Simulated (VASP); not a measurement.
Calculation: PBEsol GGA, VASP's PBE PAW potentials (set 64) (plane waves; VASP 6.6.1).

Input for VASP

**POSCAR**
```
AuAl2
1
    0.0000000000     3.0000000000     3.0000000000
    3.0000000000     0.0000000000     3.0000000000
    3.0000000000     3.0000000000     0.0000000000
Al Au
2 1
Direct
  0.2500000000   0.2500000000   0.2500000000
  0.7500000000   0.7500000000   0.7500000000
  0.0000000000   0.0000000000   0.0000000000
```

File KPOINTS:
```
Automatic mesh
0
Gamma
8 8 8
0 0 0
```

### INCAR
```
# general
SYSTEM =AuAl2
PREC   =Accurate
ENCUT  =480
LREAL  =F
LASPH  =T

# electronic loop
EDIFF  =1E-6
NELM   =100
ALGO   =Normal
LMAXMIX=6

# smearing
ISMEAR =1
SIGMA  =0.1

# functional
GGA    =PS

# ions
IBRION =2
NSW    =60
ISIF   =3
EDIFFG =-0.02

# output
LWAVE  =F
LCHARG =F
```

POTCAR, in this order: Al Au (PBE.64 set). Program: vasp_std.

Output of the run:

### OSZICAR
```
       N       E                     dE             d eps       ncg     rms          rms(c)
DAV:   1     0.571687835141E+02    0.57169E+02   -0.67275E+03   704   0.110E+03
DAV:   2    -0.129725305437E+02   -0.70141E+02   -0.65717E+02   784   0.199E+02
DAV:   3    -0.148637323097E+02   -0.18912E+01   -0.18563E+01   876   0.324E+01
DAV:   4    -0.148788631107E+02   -0.15131E-01   -0.15133E-01   804   0.341E+00
DAV:   5    -0.148791032667E+02   -0.24016E-03   -0.24013E-03   884   0.447E-01    0.936E+00
DAV:   6    -0.136054418369E+02    0.12737E+01   -0.69265E+00   780   0.295E+01    0.394E+00
DAV:   7    -0.135198090843E+02    0.85633E-01   -0.31558E-01   752   0.668E+00    0.178E+00
DAV:   8    -0.134844922912E+02    0.35317E-01   -0.27845E-02   808   0.123E+00    0.422E-01
DAV:   9    -0.134827383735E+02    0.17539E-02   -0.36697E-03   828   0.709E-01    0.202E-01
DAV:  10    -0.134828004711E+02   -0.62098E-04   -0.17354E-04   800   0.123E-01    0.387E-02
DAV:  11    -0.134827928219E+02    0.76492E-05   -0.11020E-05   848   0.307E-02    0.130E-02
DAV:  12    -0.134827928593E+02   -0.37345E-07   -0.91148E-07   512   0.804E-03
   1 F= -.13482793E+02 E0= -.13482301E+02  d E =-.134828E+02
       N       E                     dE             d eps       ncg     rms          rms(c)
DAV:   1    -0.134843700572E+02   -0.15772E-02   -0.21907E-02   756   0.170E+00    0.256E-01
DAV:   2    -0.134828659530E+02    0.15041E-02   -0.63987E-03   768   0.980E-01    0.794E-02
DAV:   3    -0.134828405828E+02    0.25370E-04   -0.14099E-04   732   0.126E-01    0.420E-02
DAV:   4    -0.134828301130E+02    0.10470E-04   -0.38529E-05   752   0.378E-02    0.721E-03
DAV:   5    -0.134828298382E+02    0.27478E-06   -0.46173E-06   704   0.256E-02
   2 F= -.13482830E+02 E0= -.13482375E+02  d E =-.369789E-04
```

**OUTCAR**
```
------------------------ aborting loop because EDIFF is reached ----------------------------------------
  FORCE on cell =-STRESS in cart. coord.  units (eV):
  Direction    XX          YY          ZZ          XY          YZ          ZX
  --------------------------------------------------------------------------------------
  Total        0.0488548      0.0488548      0.0488548     -0.0000000      0.0000000     -0.0000000
  in kB        1.4537485      1.4537485      1.4537485     -0.0000000      0.0000000     -0.0000000
  external PRESSURE =       1.4537485 kB  Pullay stress =       0.0000000 kB
  volume of cell :       53.84
      direct lattice vectors                 reciprocal lattice vectors
    -0.000000000  2.997088916  2.997088916    -0.166828551  0.166828551  0.166828551
     2.997088916  0.000000000  2.997088916     0.166828551 -0.166828551  0.166828551
     2.997088916  2.997088916 -0.000000000     0.166828551  0.166828551 -0.166828551
 POSITION                                       TOTAL-FORCE (eV/Angst)
 -----------------------------------------------------------------------------------
      1.49854      1.49854      1.49854         0.000000      0.000000      0.000000
      4.49563      4.49563      4.49563        -0.000000     -0.000000     -0.000000
      0.00000      0.00000      0.00000         0.000000     -0.000000      0.000000
 -----------------------------------------------------------------------------------
    total drift:                                0.000000     -0.000000     -0.000000
  FREE ENERGIE OF THE ION-ELECTRON SYSTEM (eV)
  ---------------------------------------------------
  free  energy   TOTEN  =       -13.4828298382 eV

  energy  without entropy=      -13.4814646709  energy(sigma->0) =      -13.48237478

 reached required accuracy - stopping structural energy minimisation
```
(Selected blocks of OUTCAR.)

File CONTCAR:
```
AuAl2
   1.00000000000000
    -0.0000000000000000    2.9970889164075434    2.9970889164075434
     2.9970889164075434    0.0000000000000000    2.9970889164075434
     2.9970889164075434    2.9970889164075434   -0.0000000000000000
  Al              Au
     2     1
Direct
     0.2500000000000000    0.2500000000000000    0.2500000000000000
     0.7500000000000000    0.7500000000000000    0.7500000000000000
     0.0000000000000000    0.0000000000000000    0.0000000000000000
```

The compound is AuAl2 in the fluorite structure. This run relaxes it. Symmetry was kept, so distortions that lower it aren't found. The start is an ideal fluorite cell with a cubic lattice constant of 6.0 Å. The electron count is odd and the run is not spin-polarised, which forces a metal.
